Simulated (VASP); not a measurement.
Output of a VASP run:

OUTCAR:
```
 ion  position               nearest neighbor table
   1  0.500  0.500  0.285-   6 2.67   5 2.67  23 2.67   2 2.67   2 2.67  22 2.67  22 2.67   3 2.67
                             3 2.67
   2  0.500  0.000  0.285-  23 2.67   4 2.67   6 2.67   1 2.67   1 2.67   3 2.67   3 2.67  22 2.67
                            22 2.67
   3  0.000  0.500  0.285-   4 2.67  23 2.67   5 2.67  22 2.67  22 2.67   2 2.67   2 2.67   1 2.67
                             1 2.67
   4  0.833  0.167  0.356-   3 2.67   2 2.67  22 2.67   5 2.67   5 2.67  23 2.67  23 2.67   6 2.67
                             6 2.67  24 2.67   9 2.67   8 2.67
   5  0.833  0.667  0.356-  22 2.67   1 2.67   3 2.67   4 2.67   4 2.67   6 2.67   6 2.67  23 2.67
                            23 2.67   9 2.67  24 2.67   7 2.67
   6  0.333  0.167  0.356-   1 2.67  22 2.67   2 2.67  23 2.67  23 2.67   5 2.67   5 2.67   4 2.67
                             4 2.67   8 2.67   7 2.67  24 2.67
   7  0.167  0.833  0.428-   8 2.67   8 2.67  24 2.67  24 2.67   9 2.67   9 2.67  23 2.67  12 2.67
                            11 2.67   6 2.67  25 2.67   5 2.67
   8  0.167  0.333  0.428-   7 2.67   7 2.67   9 2.67   9 2.67  24 2.67  24 2.67   6 2.67  25 2.67
                            10 2.67  23 2.67  12 2.67   4 2.67
   9  0.667  0.833  0.428-  24 2.67  24 2.67   8 2.67   8 2.67   7 2.67   7 2.67   5 2.67  10 2.67
                            25 2.67   4 2.67  11 2.67  23 2.67
  10  0.500  0.500  0.500-  11 2.67  11 2.67  25 2.67  25 2.67  12 2.67  12 2.67   9 2.67  15 2.67
                            14 2.67   8 2.67  26 2.67  24 2.67
  11  0.500  0.000  0.500-  10 2.67  10 2.67  12 2.67  12 2.67  25 2.67  25 2.67  26 2.67  24 2.67
                             7 2.67  13 2.67   9 2.67  15 2.67
  12  0.000  0.500  0.500-  25 2.67  25 2.67  11 2.67  11 2.67  10 2.67  10 2.67   7 2.67  13 2.67
                            26 2.67  24 2.67   8 2.67  14 2.67
  13  0.833  0.167  0.572-  14 2.67  14 2.67  26 2.67  26 2.67  15 2.67  15 2.67  27 2.67  12 2.67
                            11 2.67  18 2.67  25 2.67  17 2.67
  14  0.833  0.667  0.572-  13 2.67  13 2.67  15 2.67  15 2.67  26 2.67  26 2.67  18 2.67  25 2.67
                            10 2.67  27 2.67  12 2.67  16 2.67
  15  0.333  0.167  0.572-  26 2.67  26 2.67  14 2.67  14 2.67  13 2.67  13 2.67  17 2.67  10 2.67
                            25 2.67  16 2.67  11 2.67  27 2.67
  16  0.167  0.833  0.644-  21 2.67  20 2.67  28 2.67  17 2.67  17 2.67  27 2.67  27 2.67  18 2.67
                            18 2.67  26 2.67  15 2.67  14 2.67
  17  0.167  0.333  0.644-  28 2.67  19 2.67  21 2.67  16 2.67  16 2.67  18 2.67  18 2.67  27 2.67
                            27 2.67  15 2.67  26 2.67  13 2.67
  18  0.667  0.833  0.644-  19 2.67  28 2.67  20 2.67  27 2.67  27 2.67  17 2.67  17 2.67  16 2.67
                            16 2.67  14 2.67  13 2.67  26 2.67
  19  0.500  0.500  0.715-  18 2.67  17 2.67  27 2.67  20 2.67  20 2.67  28 2.67  28 2.67  21 2.67
                            21 2.67
  20  0.500  0.000  0.715-  27 2.67  16 2.67  18 2.67  19 2.67  19 2.67  21 2.67  21 2.67  28 2.67
                            28 2.67
  21  0.000  0.500  0.715-  16 2.67  27 2.67  17 2.67  28 2.67  28 2.67  20 2.67  20 2.67  19 2.67
                            19 2.67
  22  0.000  0.000  0.285-   5 2.67   6 2.67   4 2.67   3 2.67   3 2.67   1 2.67   1 2.67   2 2.67
                             2 2.67
  23  0.333  0.667  0.356-   2 2.67   3 2.67   1 2.67   6 2.67   6 2.67   4 2.67   4 2.67   5 2.67
                             5 2.67   7 2.67   8 2.67   9 2.67
  24  0.667  0.333  0.428-   9 2.67   9 2.67   7 2.67   7 2.67   8 2.67   8 2.67   4 2.67  11 2.67
                            12 2.67   5 2.67  10 2.67   6 2.67
  25  0.000  0.000  0.500-  12 2.67  12 2.67  10 2.67  10 2.67  11 2.67  11 2.67  14 2.67   8 2.67
                            15 2.67   9 2.67  13 2.67   7 2.67
  26  0.333  0.667  0.572-  15 2.67  15 2.67  13 2.67  13 2.67  14 2.67  14 2.67  16 2.67  11 2.67
                            12 2.67  17 2.67  10 2.67  18 2.67
  27  0.667  0.333  0.644-  20 2.67  21 2.67  19 2.67  18 2.67  18 2.67  16 2.67  16 2.67  17 2.67
                            17 2.67  13 2.67  14 2.67  15 2.67
  28  0.000  0.000  0.715-  17 2.67  18 2.67  16 2.67  21 2.67  21 2.67  19 2.67  19 2.67  20 2.67
                            20 2.67
  LATTYP: Found a hexagonal cell.
 ALAT       =     5.3459400084
 C/A-ratio  =     5.6861650885
 Subroutine PRICEL returns:
 Original cell was already a primitive cell.
 Subroutine GETGRP returns: Found 12 space group operations
The static configuration has the point symmetry D_3d.
The dynamic configuration has the point symmetry D_3d.
 Subroutine INISYM returns: Found 12 space group operations
 Subroutine IBZKPT returns following result:
 Found      7 irreducible k-points:

 Following reciprocal coordinates:
            Coordinates               Weight
  0.000000  0.000000  0.000000      1.000000
  0.166667  0.000000  0.000000      6.000000
  0.333333  0.000000  0.000000      6.000000
  0.500000  0.000000  0.000000      3.000000
  0.166667  0.166667  0.000000      6.000000
  0.333333  0.166667  0.000000     12.000000
  0.333333  0.333333  0.000000      2.000000
   k-points           NKPTS =      7   k-points in BZ     NKDIM =      7   number of bands    NBANDS=    184
   number of dos      NEDOS =    301   number of ions     NIONS =     28
...
```

OSZICAR:
```
...
DAV:  10    -0.987785279664E+02    0.11195E-04   -0.34214E-05  2192   0.113E-01    0.110E-02
DAV:  11    -0.987785276797E+02    0.28663E-06   -0.37427E-05  2064   0.468E-02
   3 F= -.98778528E+02 E0= -.98777727E+02  d E =-.437111E-01
       N       E                     dE             d eps       ncg     rms          rms(c)
DAV:   1    -0.987755208814E+02    0.30071E-02   -0.44073E+00  2672   0.496E+00    0.198E-01
DAV:   2    -0.987854945258E+02   -0.99736E-02   -0.10377E-01  3944   0.204E+00    0.248E-01
DAV:   3    -0.987851620618E+02    0.33246E-03   -0.75846E-03  2904   0.164E+00    0.128E-01
DAV:   4    -0.987850622039E+02    0.99858E-04   -0.13571E-03  3424   0.682E-01    0.101E-01
DAV:   5    -0.987850225038E+02    0.39700E-04   -0.63542E-04  3768   0.419E-01    0.694E-02
DAV:   6    -0.987849979929E+02    0.24511E-04   -0.46618E-04  3408   0.427E-01    0.431E-02
DAV:   7    -0.987849845099E+02    0.13483E-04   -0.20562E-04  3400   0.262E-01    0.122E-02
DAV:   8    -0.987849886385E+02   -0.41286E-05   -0.77105E-05  2424   0.102E-01
   4 F= -.98784989E+02 E0= -.98784187E+02  d E =-.646096E-02
       N       E                     dE             d eps       ncg     rms          rms(c)
DAV:   1    -0.987815447082E+02    0.34398E-02   -0.22164E+00  2672   0.352E+00    0.138E-01
DAV:   2    -0.987865254521E+02   -0.49807E-02   -0.51615E-02  3944   0.143E+00    0.170E-01
DAV:   3    -0.987863942867E+02    0.13117E-03   -0.37935E-03  2920   0.116E+00    0.893E-02
DAV:   4    -0.987863474076E+02    0.46879E-04   -0.68413E-04  3376   0.484E-01    0.698E-02
DAV:   5    -0.987863364804E+02    0.10927E-04   -0.32066E-04  3608   0.298E-01    0.484E-02
DAV:   6    -0.987863254813E+02    0.10999E-04   -0.23928E-04  3264   0.299E-01    0.285E-02
DAV:   7    -0.987863192207E+02    0.62606E-05   -0.93864E-05  2792   0.178E-01
   5 F= -.98786319E+02 E0= -.98785521E+02  d E =-.779154E-02
       N       E                     dE             d eps       ncg     rms          rms(c)
DAV:   1    -0.987851413625E+02    0.11841E-02   -0.11692E+00  2680   0.253E+00    0.960E-02
DAV:   2    -0.987879117661E+02   -0.27704E-02   -0.28289E-02  3872   0.806E-01    0.843E-02
DAV:   3    -0.987878843444E+02    0.27422E-04   -0.86726E-04  3136   0.466E-01    0.636E-02
DAV:   4    -0.987878572792E+02    0.27065E-04   -0.19222E-04  3048   0.315E-01    0.491E-02
DAV:   5    -0.987878517676E+02    0.55116E-05   -0.14685E-04  3736   0.292E-01    0.352E-02
DAV:   6    -0.987878283867E+02    0.23381E-04   -0.15502E-04  3904   0.268E-01    0.145E-02
DAV:   7    -0.987878280970E+02    0.28962E-06   -0.39275E-05  2048   0.855E-02
   6 F= -.98787828E+02 E0= -.98787018E+02  d E =-.150888E-02
       N       E                     dE             d eps       ncg     rms          rms(c)
DAV:   1    -0.987849209143E+02    0.29075E-02   -0.15362E+00  2672   0.290E+00    0.113E-01
DAV:   2    -0.987885755333E+02   -0.36546E-02   -0.37405E-02  3872   0.996E-01    0.112E-01
DAV:   3    -0.987885340961E+02    0.41437E-04   -0.16407E-03  3040   0.665E-01    0.741E-02
DAV:   4    -0.987884968757E+02    0.37220E-04   -0.33357E-04  3288   0.409E-01    0.582E-02
DAV:   5    -0.987884776858E+02    0.19190E-04   -0.17649E-04  3984   0.289E-01    0.380E-02
DAV:   6    -0.987884574689E+02    0.20217E-04   -0.19205E-04  4040   0.238E-01    0.172E-02
DAV:   7    -0.987884566548E+02    0.81414E-06   -0.44497E-05  2416   0.114E-01
   7 F= -.98788457E+02 E0= -.98787640E+02  d E =-.213743E-02
```

OUTCAR:
```
------------------------ aborting loop because EDIFF is reached ----------------------------------------
  FORCE on cell =-STRESS in cart. coord.  units (eV):
  Direction    XX          YY          ZZ          XY          YZ          ZX
  --------------------------------------------------------------------------------------
  Total       -7.2167347     -7.2167335     -1.3500906     -0.0000008      0.0000000     -0.0000000
  in kB      -15.3684130    -15.3684104     -2.8750884     -0.0000017      0.0000000     -0.0000000
  external PRESSURE =     -11.2039706 kB  Pullay stress =       0.0000000 kB
  volume of cell :      752.35
      direct lattice vectors                 reciprocal lattice vectors
     5.345940008  0.000000000  0.000000000     0.187057842  0.107997884  0.000000000
    -2.672969500  4.629719461  0.000000000     0.000000000  0.215995809  0.000000000
     0.000000000  0.000000000 30.397897441     0.000000000  0.000000000  0.032897012
 POSITION                                       TOTAL-FORCE (eV/Angst)
 -----------------------------------------------------------------------------------
      1.37420      2.29308      8.68034        -0.006578      0.003798      0.007341
      2.67297      0.04355      8.68034        -0.000000     -0.007596      0.007341
      3.97174      2.29308      8.68034         0.006578      0.003798      0.007341
      4.00929      0.77172     10.82397         0.003322     -0.001918      0.003495
      2.67297      3.08629     10.82397         0.000000      0.003836      0.003495
      1.33665      0.77172     10.82397        -0.003322     -0.001918      0.003495
     -1.34130      3.86088     13.00941         0.000174     -0.000100     -0.000307
      0.00000      1.53767     13.00941         0.000000      0.000200     -0.000307
      1.34131      3.86088     13.00941        -0.000174     -0.000100     -0.000307
      1.33649      2.31486     15.19895         0.000000     -0.000000      0.000000
      2.67297      0.00000     15.19895         0.000000     -0.000000      0.000000
     -1.33648      2.31486     15.19895         0.000000     -0.000000      0.000000
      4.01427      0.76884     17.38849        -0.000174      0.000100      0.000307
      2.67297      3.09205     17.38849        -0.000000     -0.000200      0.000307
      1.33166      0.76884     17.38849         0.000174      0.000100      0.000307
     -1.33631      3.85800     19.57392        -0.003322      0.001918     -0.003495
      0.00000      1.54343     19.57392        -0.000000     -0.003836     -0.003495
      1.33632      3.85800     19.57392         0.003322      0.001918     -0.003495
      1.29877      2.33664     21.71755         0.006578     -0.003798     -0.007341
      0.00000      4.58617     21.71755         0.000000      0.007596     -0.007341
     -1.29877      2.33664     21.71755        -0.006578     -0.003798     -0.007341
      0.00000      0.00000      8.59162         0.000000     -0.000000     -0.000283
     -0.00000      3.08648     10.84189         0.000000     -0.000000      0.018791
      2.67297      1.54324     13.01228         0.000000     -0.000000      0.016254
      0.00000      0.00000     15.19895         0.000000     -0.000000      0.000000
     -0.00000      3.08648     17.38562        -0.000000     -0.000000     -0.016254
      2.67297      1.54324     19.55601         0.000000     -0.000000     -0.018791
      0.00000      0.00000     21.80628         0.000000     -0.000000      0.000283
 -----------------------------------------------------------------------------------
    total drift:                                0.000000     -0.000000     -0.000000
  FREE ENERGIE OF THE ION-ELECTRON SYSTEM (eV)
  ---------------------------------------------------
  free  energy   TOTEN  =       -98.7884566548 eV

  energy  without entropy=      -98.7860072574  energy(sigma->0) =      -98.78764019

 reached required accuracy - stopping structural energy minimisation
```
(Selected blocks of OUTCAR.)

**POSCAR**
```
Cu3Au(111) slab
1
    5.3459400084     0.0000000000     0.0000000000
   -2.6729695002     4.6297194613     0.0000000000
    0.0000000000     0.0000000000    30.3978974410
Cu Au
21 7
Direct
  0.5000000000   0.5000000000   0.2846100000
  0.5000000000   1.0000000000   0.2846100000
  0.0000000000   0.5000000000   0.2846100000
  0.8333330000   0.1666670000   0.3564060000
  0.8333330000   0.6666670000   0.3564060000
  0.3333330000   0.1666670000   0.3564060000
  0.1666670000   0.8333330000   0.4282030000
  0.1666670000   0.3333330000   0.4282030000
  0.6666670000   0.8333330000   0.4282030000
  0.5000000000   0.5000000000   0.5000000000
  0.5000000000   0.0000000000   0.5000000000
  0.0000000000   0.5000000000   0.5000000000
  0.8333330000   0.1666670000   0.5717970000
  0.8333330000   0.6666670000   0.5717970000
  0.3333330000   0.1666670000   0.5717970000
  0.1666670000   0.8333330000   0.6435940000
  0.1666670000   0.3333330000   0.6435940000
  0.6666670000   0.8333330000   0.6435940000
  0.5000000000   0.5000000000   0.7153900000
  0.5000000000   0.0000000000   0.7153900000
  1.0000000000   0.5000000000   0.7153900000
  0.0000000000   0.0000000000   0.2846100000
  0.3333330000   0.6666670000   0.3564060000
  0.6666670000   0.3333330000   0.4282030000
  0.0000000000   0.0000000000   0.5000000000
  0.3333330000   0.6666670000   0.5717970000
  0.6666670000   0.3333330000   0.6435940000
  0.0000000000   0.0000000000   0.7153900000
```

Question: Reconstruct the remaining input files.

Answer: Several could match; the one computed here: the input of the run itself, PBE GGA, plane waves, VASP's PBE PAW potentials (set 64).

### KPOINTS
```
Automatic mesh
0
Gamma
 6 6 1
```

INCAR:
```
SYSTEM = Cu3Au(111) slab
PREC = Normal
ENCUT = 400
EDIFF = 1E-5
NELM = 100
ALGO = Normal
LREAL = Auto
LASPH = .TRUE.
ISMEAR = 1
SIGMA = 0.1
GGA = PE
LMAXMIX = 6
LWAVE = .TRUE.
LCHARG = .FALSE.
NELMIN = 4
LDIPOL = .TRUE.
IDIPOL = 3
DIPOL = 0.5 0.5 0.5
IBRION = 2
ISIF = 2
NSW = 50
EDIFFG = -0.03
```

POTCAR, in this order: Cu Au (PBE.64 set). Program: vasp_std.

The cell is a thin slab with vacuum, built from Cu3Au (L1_2): (111) face.
